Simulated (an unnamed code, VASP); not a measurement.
## W (W wire along [110], 9 atoms a period): VASP beside the unnamed code

Aim: how closely do two programs agree when they are given the same cell, functional and k mesh? Of the first pair: The structure shown is the start of the unnamed-code relaxation below; VASP solves that cell, so the two are compared at the walk's first step.

Program: the unnamed code. Level of theory: plane waves, with VASP 6.6.1 beside it; PBE. Results are calculated unless marked as measured.

**1. Set-up**

The cell holds 9 atoms: 9 W. Cell: a = 9.970 Å, b = 11.283 Å, c = 4.483 Å, α = 90.0°, β = 90.0°, γ = 90.0°. Vacuum lies along a and b. The structure's axis is c.

**2. The unnamed code: relaxation, PBE**

The unnamed code runs on its PAW soft_1 files.

The two programs are compared at the cell with which this relaxation starts, whose forces are those of its first step.

input.yaml

```yaml
crystal:
  lattice:
    - [9.97, 0.0, 0.0]
    - [0.0, 11.283, 0.0]
    - [0.0, 0.0, 4.4830569927]
  atoms:
    - { symbol: W, position: [0.341023069, 0.698666755, 0.0] }
    - { symbol: W, position: [0.5, 0.500002526, 0.0] }
    - { symbol: W, position: [0.658976931, 0.698666755, 0.0] }
    - { symbol: W, position: [0.341023069, 0.500002526, 0.5] }
    - { symbol: W, position: [0.5, 0.301338297, 0.5] }
    - { symbol: W, position: [0.5, 0.698666755, 0.5] }
    - { symbol: W, position: [0.658976931, 0.500002526, 0.5] }
    - { symbol: W, position: [0.341023069, 0.301338297, 0.0] }
    - { symbol: W, position: [0.658976931, 0.301338297, 0.0] }
kpoints:
  mp_grid: { grid: [1, 1, 18] }
scf:
  occupations: { method: fermi_dirac, width: 0.05 }
hamiltonian:
  xc: pbe
  pseudopotentials: { kind: paw, paw: { folder: soft_1 } }
relax:
  cell: { fix: [a, b, alpha, beta, gamma] }
  max_steps: 45
  f_tol: 0.03
```

Command:

```console
$ dft run input.yaml --threads 4 --pin off --max-ram 16384MiB --backend cpu --events-out ev --progress --plain --runs-dir out
```

Numbers of over 12 decimals in the logs are rounded to 6 here.

Output:

```text
Engine: dft, x86_64-unknown-linux-gnu
Pseudopotentials: kind: paw
Pseudopotential: W, paw, valence charge 14, recommended cutoff 420 eV (normal), soft_1/W.paw
Functional definition: PBE
  parameter kappa = 0.804
  parameter beta = 0.066725
  exchange = pbe_x(kappa = kappa, mu = beta*pi^2/3)
  correlation = pbe_c(beta = beta)
Crystal: 9 atoms, lattice volume = 504.306 Å³
Basis set: ecut = 420 eV, 9851 PW (Γ), exchange–correlation on 144×160×60 points (8 copies of the dense FFT grid, shifted against one another)
Bands: 76, of which v1, the nominal top of the filled ones, is band 63 counted from 1 (62 counted from 0)
Symmetry: 8 space group operations
Space group: Pmmm (ITA 47), of the structure as read, at distance tolerance 8.0e-5 Å
k-points: 10 of 18
Non-local potential: W, projectors of the file, l = 0: 3, l = 1: 2, l = 2: 2, l = 3: 1
PAW form: soft (Blöchl's): semilocal exchange-correlation on the pseudo side does not see the compensation charge
PAW one-centre angular grid: W, 590 points (default); XC on 64 Gauss nodes
Initial density: superposition of atomic densities (neutral atoms: chi_scale 0, normalization atom)
Initial wavefunctions: pseudopotential atomic-orbital guess
Functional: x = pbe(κ = 0.804, μ = 0.219515), c = pbe(β = 0.066725)
SCF iter   1: F=—  HF=-93458.215786 eV  |F-HF|=—  |Δ(HF+E_count)|=         —  Δρ=4.74e-2  dr2=5.91e1  ethr=3.10e-3  ⟨swp⟩=9.6  Hψ=3300  notcnv=0
preconditioner: auto → LDOS  [metal: Δε(μ)=0.102 eV  Ē_g=3.963 eV  σ=0.050 eV  W_gap=0.46  n_scr=82 (ndim 8)  ℏωp=12.2 eV  f_vac=0.470  D(μ)=9.84/eV (n_scr^D=52)  β→1.0]
SCF iter   2: F=—  HF=-93467.596188 eV  |F-HF|=—  |Δ(HF+E_count)|=    9.38e0  Δρ=7.95e-2  dr2=2.29e2  ethr=3.10e-3  ⟨swp⟩=6.3  Hψ=2423  notcnv=0  defer=2  recentre
SCF iter   3: F=—  HF=-93450.394622 eV  |F-HF|=—  |Δ(HF+E_count)|=    1.72e1  Δρ=2.04e-2  dr2=1.22e1  ethr=3.10e-3  ⟨swp⟩=5.9  Hψ=2489  notcnv=0
SCF iter   4: F=—  HF=-93448.980474 eV  |F-HF|=—  |Δ(HF+E_count)|=    1.41e0  Δρ=5.26e-3  dr2=5.70e-1  ethr=3.10e-3  ⟨swp⟩=3.6  Hψ=1438  notcnv=0
SCF iter   5: F=—  HF=-93448.951246 eV  |F-HF|=—  |Δ(HF+E_count)|=   2.92e-2  Δρ=2.47e-3  dr2=6.02e-2  ethr=4.52e-4  ⟨swp⟩=3.2  Hψ=1204  notcnv=0
SCF iter   6: F=—  HF=-93448.948828 eV  |F-HF|=—  |Δ(HF+E_count)|=   2.42e-3  Δρ=8.42e-4  dr2=7.81e-3  ethr=4.78e-5  ⟨swp⟩=3.2  Hψ=1267  notcnv=0  defer=1
SCF iter   7: F=—  HF=-93448.949128 eV  |F-HF|=—  |Δ(HF+E_count)|=   2.99e-4  Δρ=2.60e-4  dr2=6.09e-4  ethr=6.20e-6  ⟨swp⟩=2.8  Hψ=1055  notcnv=0
SCF iter   8: F=—  HF=-93448.949236 eV  |F-HF|=—  |Δ(HF+E_count)|=   1.08e-4  Δρ=9.71e-5  dr2=1.18e-4  ethr=4.84e-7  ⟨swp⟩=2.3  Hψ=1056  notcnv=0
SCF iter   9: F=—  HF=-93448.949254 eV  |F-HF|=—  |Δ(HF+E_count)|=   1.87e-5  Δρ=2.46e-5  dr2=4.75e-6  ethr=9.40e-8  ⟨swp⟩=2.1  Hψ=1056  notcnv=0
SCF iter  10: F=—  HF=-93448.949100 eV  |F-HF|=—  |Δ(HF+E_count)|=   1.55e-4  Δρ=7.79e-6  dr2=5.93e-7  ethr=3.77e-9  ⟨swp⟩=2.9  Hψ=1109  notcnv=0
SCF iter  11: F=-93448.949100 eV  HF=-93448.949100 eV  |F-HF|=2.64e-8  |Δ(HF+E_count)|=   1.92e-7  Δρ=2.49e-6  dr2=4.48e-8  ethr=7.94e-11  ⟨swp⟩=6.5  Hψ=2890  notcnv=0
SCF 1 converged in 11 iterations: F = -93448.949100 eV  dr2 = 4.48e-8
  greatest PAW one-centre occupation: 0.999 electrons in one spin orbital (limit 2), on the W atom at site 1 (counted from 0), in its partial waves of l = 0
relax step   1: F+E_penalty+E_count = -93448.94910015 eV  Δ(F+E_penalty+E_count) = +0.000e0 eV  max|allowed force component| = 3.030e0 eV/Å  Δτ_max = 0.0000 Å  P = -9.443 GPa  Ω = 504.306 Å³  fix = [a, b, alpha, beta, gamma]  reactions: a -8.024, b -8.503 GPa  (11 SCF iters, dr2 threshold 1.00e-7 eV, accepted)
[...]
relax step   6: F+E_penalty+E_count = -93452.30554236 eV  Δ(F+E_penalty+E_count) = +3.843e-3 eV  max|allowed force component| = 2.570e-2 eV/Å  Δτ_max = 0.0000 Å  P = -0.023 GPa  Ω = 471.018 Å³  fix = [a, b, alpha, beta, gamma]  reactions: a +0.060, b -0.078 GPa  stress off target by 5.30e-2 GPa on what of the cell is left free  SCF on the basis re-selected at this cell (its energy is not comparable with the rows above)  (7 SCF iters)
[...]
relax step   7: F+E_penalty+E_count = -93452.30565853 eV  Δ(F+E_penalty+E_count) = -1.162e-4 eV  max|allowed force component| = 2.244e-2 eV/Å  Δτ_max = 0.0053 Å  P = -0.020 GPa  Ω = 470.425 Å³  energy of the carried Pulay correction = +9.878e-5 eV  fix = [a, b, alpha, beta, gamma]  reactions: a +0.087, b -0.195 GPa  (8 SCF iters, dr2 threshold 7.01e-9 eV, accepted)
[...]
relax step   8: F+E_penalty+E_count = -93452.30553430 eV  Δ(F+E_penalty+E_count) = +1.242e-4 eV  max|allowed force component| = 2.242e-2 eV/Å  Δτ_max = 0.0000 Å  P = -0.020 GPa  Ω = 470.425 Å³  fix = [a, b, alpha, beta, gamma]  reactions: a +0.087, b -0.195 GPa  stress off target by 4.70e-2 GPa on what of the cell is left free  SCF on the basis re-selected at this cell (its energy is not comparable with the rows above)  (6 SCF iters)
basis re-selected at this cell: Δ(F+E_penalty+E_count) = +1.242e-4 eV, ΔP = -0.000 GPa vs the last step (what re-selecting the basis moved, of the pressure what is left beyond the Pulay correction that the steps carried, after the strain that the cell walked since its last selection, with what the two solves' SCF thresholds leave and, on support functions, any second-order correction that the steps lacked; it is no m [...]
SCF converged after 6 iterations
Free energy (F): -93452.305534 eV
Harris-Foulkes:  -93452.305534 eV  (|F-HF|=1.46e-11)
Internal energy: -93452.220977 eV  (E = F + TS)
E sigma→0 (E₀):  -93452.263256 eV
Entropy (-TS):   -0.084557 eV (-9.395 meV/atom)
Fermi energy:    4.150830 eV
--- Per-component energies (eV) ---
  E_band       = -3034.952818
  E_kinetic    = 3791.213822
  E_local      = -39612.647071  (includes V_loc(G=0)·N_el)
  E_nonlocal   = -217.190726
  E_hartree    = 18264.234554
  E_xc         = -2391.733113
  E_vxc        = -2058.054665  (∫ρ·V_xc dr)
  E_paw        = -77203.396453  (= ΣΔE_a)
  E_vpaw       = -1466.744552  (= ΣTr[D̂ρ^β])
  E_aug_tail   = 0.001374  (compensation charges beyond the density's cutoff)
  E_ewald      = 3917.296637
  E_smearing   = -0.084557  (= −TS)
  E_closure    = -0.000000  (closes the sum)
  Σ components = -93452.305534   (vs F -93452.305534, Δ=0.00e0)
--- Forces (eV/Å), atoms counted from 1 ---
  atom   1  W     -0.00697996    -0.00756106    -0.00000000
  atom   2  W      0.00000000     0.00000000     0.00000000
  atom   3  W      0.00697996    -0.00756106     0.00000000
  atom   4  W     -0.00873680     0.00000000    -0.00000000
  atom   5  W     -0.00000000     0.02242433     0.00000000
  atom   6  W      0.00000000    -0.02242433    -0.00000000
  atom   7  W      0.00873680    -0.00000000     0.00000000
  atom   8  W     -0.00697996     0.00756106    -0.00000000
  atom   9  W      0.00697996     0.00756106     0.00000000
  max |Σ_I F_I| component: 2.60e-18 eV/Å
--- Stress (GPa, compression-positive) ---
        0.087108       0.000000       0.000000
        0.000000      -0.195436      -0.000000
        0.000000      -0.000000       0.047001
  P = ⅓ Tr σ = -0.0204 GPa (-0.204 kbar)
--- Relaxed structure (6 steps of the walk, 6 accepted, 2 SCFs on fresh bases) ---
  F+E_penalty+E_count = -93452.30553430 eV   max|allowed force component| = 2.242e-2 eV/Å   (the final SCF, on the basis selected at the relaxed cell)
  cell:  # Å, volume = 470.4248 Å³
    - [9.97, 0, 0]
    - [0, 11.283, 0]
    - [0, 0, 4.181869]
  atoms:
    - { symbol: W, position: [0.349457, 0.678146, -1.0411744986857662e-18] }
    - { symbol: W, position: [0.5, 0.500002526, 0] }
    - { symbol: W, position: [0.650543, 0.678146, 1.0411744986857685e-18] }
    - { symbol: W, position: [0.343397, 0.500002526, 0.5] }
    - { symbol: W, position: [0.5, 0.303627, 0.5] }
    - { symbol: W, position: [0.5, 0.696378, 0.5] }
    - { symbol: W, position: [0.656603, 0.500002526, 0.5] }
    - { symbol: W, position: [0.349457, 0.321859, -1.0411744986857685e-18] }
    - { symbol: W, position: [0.650543, 0.321859, 1.0411744986857664e-18] }
```

It took 35 s on 4 threads of Intel Xeon Platinum 8488C (Sapphire Rapids), shared host; peak memory 1.3 GiB.

Reading the cycles: dr2 is the Hartree energy of the density residual (eV), the measure of convergence; HF is the Harris–Foulkes estimate of the energy, which meets the free energy F at convergence.

**3. VASP: single point, PBE, start cell, pair 1**

The same cell, functional, mesh and smearing now go to VASP, with its own data sets.

Lines of VASP's logs that name or quote its potential files are left out.

INCAR

```
SYSTEM = W
PREC = Accurate
ENCUT = 520
EDIFF = 1E-06
NELM = 120
ISMEAR = -1
SIGMA = 0.05
LREAL = .FALSE.
ALGO = Normal
GGA = PE
NBANDS = 36
LASPH = .TRUE.
LORBIT = 11
LWAVE = .FALSE.
LCHARG = .FALSE.
ISIF = 2
GGA_COMPAT = .FALSE.
KPAR = 2
```

POSCAR

```
W
1.0
    9.9700000000      0.0000000000      0.0000000000
    0.0000000000     11.2830000000      0.0000000000
    0.0000000000      0.0000000000      4.4830570000
W
9
Direct
    0.3410230692      0.6986667553      0.0000000000
    0.5000000000      0.5000025260      0.0000000000
    0.6589769308      0.6986667553      0.0000000000
    0.3410230692      0.5000025260      0.5000000000
    0.5000000000      0.3013382966      0.5000000000
    0.5000000000      0.6986667553      0.5000000000
    0.6589769308      0.5000025260      0.5000000000
    0.3410230692      0.3013382966      0.0000000000
    0.6589769308      0.3013382966      0.0000000000
```

KPOINTS

```
Automatic mesh
0
Gamma
1 1 18
0 0 0
```

Potentials, in the order of the species: W (PBE family, release 64).

Command:

```console
$ mpirun -np 2 vasp_std
```

Output:

```text
[banner, memory and clock lines left out]
running    2 mpi-ranks, on    1 nodes
 distrk:  each k-point on    1 cores,    2 groups
 distr:  one band on    1 cores,    1 groups

 POSCAR found type information on POSCAR W
 POSCAR found :  1 types and       9 ions
 LDA part: xc-table for (Slater+PW92), standard interpolation
 POSCAR, INCAR and KPOINTS ok, starting setup
 FFT: planning ... GRIDC
 FFT: planning ... GRID_SOFT
 FFT: planning ... GRID
 WAVECAR not read
 entering main loop
       N       E                     dE             d eps       ncg     rms          rms(c)
DAV:   1     0.217738091618E+03    0.21774E+03   -0.18298E+04   720   0.114E+03
DAV:   2    -0.566174235174E+02   -0.27436E+03   -0.25596E+03  1036   0.201E+02
DAV:   3    -0.996059190644E+02   -0.42988E+02   -0.41854E+02  1048   0.751E+01
DAV:   4    -0.102872360151E+03   -0.32664E+01   -0.31939E+01  1208   0.192E+01
DAV:   5    -0.103076861704E+03   -0.20450E+00   -0.19857E+00  1208   0.417E+00    0.404E+01
DAV:   6    -0.977292845280E+02    0.53476E+01   -0.89402E+01  1272   0.250E+01    0.223E+01
DAV:   7    -0.989508436915E+02   -0.12216E+01   -0.11710E+02  1260   0.321E+01    0.167E+01
DAV:   8    -0.931820346162E+02    0.57688E+01   -0.52579E+01  1272   0.215E+01    0.630E+00
DAV:   9    -0.924501559907E+02    0.73188E+00   -0.57061E+00  1224   0.823E+00    0.240E+00
DAV:  10    -0.924343406127E+02    0.15815E-01   -0.51861E-01  1232   0.276E+00    0.140E+00
DAV:  11    -0.924262440659E+02    0.80965E-02   -0.66857E-02  1144   0.104E+00    0.689E-01
DAV:  12    -0.924251549585E+02    0.10891E-02   -0.14141E-02  1216   0.384E-01    0.235E-01
DAV:  13    -0.924268137275E+02   -0.16588E-02   -0.70435E-03  1224   0.244E-01    0.153E-01
DAV:  14    -0.924305912914E+02   -0.37776E-02   -0.31011E-03  1072   0.201E-01    0.935E-02
DAV:  15    -0.924331674710E+02   -0.25762E-02   -0.22160E-03  1112   0.173E-01    0.376E-02
DAV:  16    -0.924337907877E+02   -0.62332E-03   -0.30168E-04  1144   0.755E-02    0.334E-02
DAV:  17    -0.924341461941E+02   -0.35541E-03   -0.19193E-04  1024   0.590E-02    0.932E-03
DAV:  18    -0.924341716428E+02   -0.25449E-04   -0.38851E-05   968   0.277E-02    0.538E-03
DAV:  19    -0.924341666028E+02    0.50400E-05   -0.13976E-05  1016   0.147E-02    0.349E-03
DAV:  20    -0.924341662012E+02    0.40157E-06   -0.44778E-06   816   0.739E-03
   1 F= -.92434166E+02 E0= -.92372091E+02  d E =-.124150E+00
```

Parts of OUTCAR (step 3):

```text
ion  position               nearest neighbor table
   1  0.341  0.699  0.000-   2 2.75   6 2.75   6 2.75   3 3.17   4 3.17   4 3.17
   2  0.500  0.500  0.000-   1 2.75   3 2.75   4 2.75   7 2.75   4 2.75   7 2.75   8 2.75   9 2.75
                             6 3.17   6 3.17   5 3.17   5 3.17
   3  0.659  0.699  0.000-   2 2.75   6 2.75   6 2.75   1 3.17   7 3.17   7 3.17
   4  0.341  0.500  0.500-   6 2.75   2 2.75   2 2.75   5 2.75   7 3.17   1 3.17   1 3.17   8 3.17
                             8 3.17
   5  0.500  0.301  0.500-   8 2.75   9 2.75   8 2.75   9 2.75   4 2.75   7 2.75   2 3.17   2 3.17

  LATTYP: Found a simple orthorhombic cell.
 ALAT       =     4.4830570000
 B/A-ratio  =     2.2239288949
 C/A-ratio  =     2.5168094004

 Subroutine GETGRP returns: Found  8 space group operations
 (whereof  8 operations were pure point group operations)

The static configuration has the point symmetry D_2h.

 Found     10 irreducible k-points:

   k-points           NKPTS =     10   k-points in BZ     NKDIM =     10   number of bands    NBANDS=     36

   dimension x,y,z NGX =    80 NGY =   84 NGZ =   36
   dimension x,y,z NGXF=   160 NGYF=  168 NGZF=   72

   ENCUT  =  520.0 eV  38.22 Ry    6.18 a.u.  18.54 20.98  8.34*2*pi/ulx,y,z

   NELECT =      54.0000    total number of electrons

 k-points in reciprocal lattice and weights: Automatic mesh
   0.00000000  0.00000000  0.00000000       0.056
   0.00000000  0.00000000  0.05555556       0.111
   0.00000000  0.00000000  0.11111111       0.111
   0.00000000  0.00000000  0.16666667       0.111
   0.00000000  0.00000000  0.22222222       0.111
   0.00000000  0.00000000  0.27777778       0.111
   0.00000000  0.00000000  0.33333333       0.111
   0.00000000  0.00000000  0.38888889       0.111
   0.00000000  0.00000000  0.44444444       0.111
   0.00000000  0.00000000  0.50000000       0.056

 average (electrostatic) potential at core
       1 -46.3824       2 -46.3418       3 -46.3824       4 -46.6369       5 -46.2506
       6 -46.2527       7 -46.6369       8 -46.3806       9 -46.3806

 E-fermi :  -0.3943

 k-point     1 :       0.0000    0.0000    0.0000
  band No.  band energies     occupation
    ...
     25      -0.8742      1.99986
     26      -0.6301      1.98227
     27      -0.6222      1.97923
     28      -0.5287      1.87268
     29      -0.4988      1.77974
     30      -0.2945      0.23913
     31       0.0531      0.00026
     32       0.0577      0.00024
     33       0.2366      0.00001
     34       0.4365      0.00000
    ...

 k-point     2 :       0.0000    0.0000    0.0556
  band No.  band energies     occupation
    ...
     24      -1.1043      2.00000
     25      -0.8447      1.99976
     26      -0.7560      1.99856
     27      -0.6125      1.97484
     28      -0.4770      1.67891
     29      -0.2907      0.22348
     30      -0.2858      0.20469
     31       0.0628      0.00021
     32       0.0630      0.00021
     33       0.2118      0.00001
    ...

 k-point     3 :       0.0000    0.0000    0.1111
  band No.  band energies     occupation
    ...
     24      -1.2666      2.00000
     25      -0.7870      1.99922
     26      -0.7833      1.99916
     27      -0.5872      1.95864
     28      -0.3558      0.63308
     29      -0.2505      0.10657
     30      -0.0506      0.00207
     31       0.0603      0.00023
     32       0.1137      0.00008
     33       0.1685      0.00003
    ...

  Total      -27.2122407    -28.7563994    -39.8676103      0.0000000      0.0000000      0.0000000
  in kB      -86.4531613    -91.3589463   -126.6592115      0.0000000      0.0000000      0.0000000
  external PRESSURE =    -101.4904397 kB  Pullay stress =       0.0000000 kB

  energy-cutoff  :      520.00
  volume of cell :      504.31
      direct lattice vectors                 reciprocal lattice vectors
     9.970000000  0.000000000  0.000000000     0.100300903  0.000000000  0.000000000
     0.000000000 11.283000000  0.000000000     0.000000000  0.088628911  0.000000000
     0.000000000  0.000000000  4.483057000     0.000000000  0.000000000  0.223062076

 POSITION                                       TOTAL-FORCE (eV/Angst)
 -----------------------------------------------------------------------------------
      3.40000      7.88306      0.00000         3.207429     -2.539791      0.000000
      4.98500      5.64153      0.00000        -0.000000     -0.000000      0.000000
      6.57000      7.88306      0.00000        -3.207429     -2.539791      0.000000
      3.40000      5.64153      2.24153         2.221896     -0.000000      0.000000
      4.98500      3.40000      2.24153        -0.000000      1.190113      0.000000
      4.98500      7.88306      2.24153        -0.000000     -1.190113      0.000000
      6.57000      5.64153      2.24153        -2.221896     -0.000000     -0.000000
      3.40000      3.40000      0.00000         3.207429      2.539791     -0.000000
      6.57000      3.40000      0.00000        -3.207429      2.539791      0.000000
 -----------------------------------------------------------------------------------
    total drift:                                0.000000     -0.028745      0.000000

  FREE ENERGIE OF THE ION-ELECTRON SYSTEM (eV)
  ---------------------------------------------------
  free  energy   TOTEN  =       -92.4341662012 eV

  energy  without entropy=      -92.3100162579  energy(sigma->0) =      -92.37209123

 total charge
# of ion       s       p       d       tot
------------------------------------------
    1        0.642   0.240   3.916   4.798
    2        0.675   0.675   4.050   5.399
    3        0.642   0.240   3.916   4.798
    4        0.624   0.409   3.871   4.905
    5        0.689   0.469   3.994   5.152
    6        0.689   0.469   3.994   5.152
    7        0.624   0.409   3.871   4.905
    8        0.642   0.240   3.916   4.798
    9        0.642   0.240   3.916   4.798
--------------------------------------------------
tot          5.868   3.391  35.446  44.705

[... 3 further parts left out ...]
```

**4. Differences**

Known differences besides the potentials themselves: the data sets hold 126 valence electrons in the unnamed code (on its PAW soft_1 files) and 54 in VASP; the cutoff is 420 eV in the unnamed code and 520 eV in VASP. Total energies have different zeros and are not compared.

Forces (eV/Å; atoms numbered as in POSCAR):

```tsv
atom	unnamed code x, y, z	VASP x, y, z
W1	3.030, -2.435, 0.000	3.207, -2.540, 0.000
W2	0.000, 0.000, 0.000	0.000, 0.000, 0.000
W3	-3.030, -2.435, 0.000	-3.207, -2.540, 0.000
W4	1.979, 0.000, 0.000	2.222, 0.000, 0.000
W5	0.000, 0.971, 0.000	0.000, 1.190, 0.000
W6	0.000, -0.971, 0.000	0.000, -1.190, 0.000
W7	-1.979, 0.000, 0.000	-2.222, 0.000, 0.000
W8	3.030, 2.435, 0.000	3.207, 2.540, 0.000
W9	-3.030, 2.435, 0.000	-3.207, 2.540, 0.000
```

The forces differ by 119 meV/Å r.m.s., which is 6.9 % of the r.m.s. force of 1.718 eV/Å (both taken over all components).

(Continued in part 2 of 2.)

[Lines on the potential files, build, host, timing and source positions are cut from VASP's logs without a mark.]

[Logs are printed without paths, hosts, clocks, repeated set-up lines and the standing remarks that a program may print on its own settings, such as how far it seeks lower states.]

[Hosts, paths, dates, database ids (printed as entryN), source tags and the programs' standing remarks are cut or masked in the printed files.]

[VASP runs that did not converge can be left out without a line of their own.]
